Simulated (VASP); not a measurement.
Level of theory: PBE GGA, VASP's PBE PAW potentials (set 64) (plane waves; VASP).

VASP ran on this input.

**KPOINTS**
```
Automatic
0
Gamma
  15 15 15
0 0 0
```

POSCAR:
```
Ir
1
    0.0000000000     1.9130300000     1.9006810000
    1.8644190000     0.0000000000     1.9006810000
    1.8644190000     1.9130300000     0.0000000000
Ir
1
Direct
  0.0000000000   0.0000000000   0.0000000000
```

**INCAR**
```
! general
SYSTEM   =  Ir
PREC     =  Accurate
ENCUT    =  400   ! plane-wave cut-off (eV)
LREAL    =  .FALSE.
LASPH    =  .TRUE.   ! aspherical one-centre terms

! electronic loop
EDIFF    =  1E-6   ! SCF stop (eV)
NELM     =  100   ! most electronic steps
ALGO     =  Normal   ! blocked Davidson
LMAXMIX  =  6

! smearing
ISMEAR   =  1   ! Methfessel-Paxton
SIGMA    =  0.1

! functional
GGA      =  PE

! ions
ISIF     =  2

! output
LWAVE    =  .FALSE.
LCHARG   =  .FALSE.
```

POTCAR, in this order: Ir (PBE.64 set). Program: vasp_std.

Problem. What will the output report for the number of irreducible k-points (NKPTS), number of bands (NBANDS), largest plane-wave count, number of space-group operations, FFT grid (NGX, NGY, NGZ)?

Solution. 
| Item | Value |
|---|---|
| number of irreducible k-points (NKPTS) | 512 |
| number of bands (NBANDS) | 8 |
| largest plane-wave count | 263 |
| number of space-group operations | 8 |
| FFT grid (NGX, NGY, NGZ) | 18 × 18 × 18 |

The crystal is fcc Ir with its lattice strained to face-centred orthorhombic (Fmmm), which leaves 8 symmetry operations. The cell was not relaxed at this level.
